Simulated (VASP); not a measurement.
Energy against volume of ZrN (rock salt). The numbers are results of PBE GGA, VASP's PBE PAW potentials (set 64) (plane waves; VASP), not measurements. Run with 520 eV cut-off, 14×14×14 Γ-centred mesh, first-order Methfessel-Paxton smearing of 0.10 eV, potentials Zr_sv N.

```csv
V (Å³/atom),E (eV/atom)
11.405,-10.14387
11.769,-10.17344
12.133,-10.18301
12.497,-10.17550
```

**Question.** Fit these four points and predict the energy of the run at 12.861 Å³/atom.

**Answer.** A cubic in V^(−2/3), the third-order Birch-Murnaghan form, passes through the four points with V0 = 12.15 Å³/atom and B0 = 249 GPa, and gives -10.1534 eV/atom there. The run gave -10.1535 eV/atom, -0.1 meV/atom from the fit; all five points give B0 = 249 GPa.

The compound is ZrN in the rock salt structure. It was relaxed first.
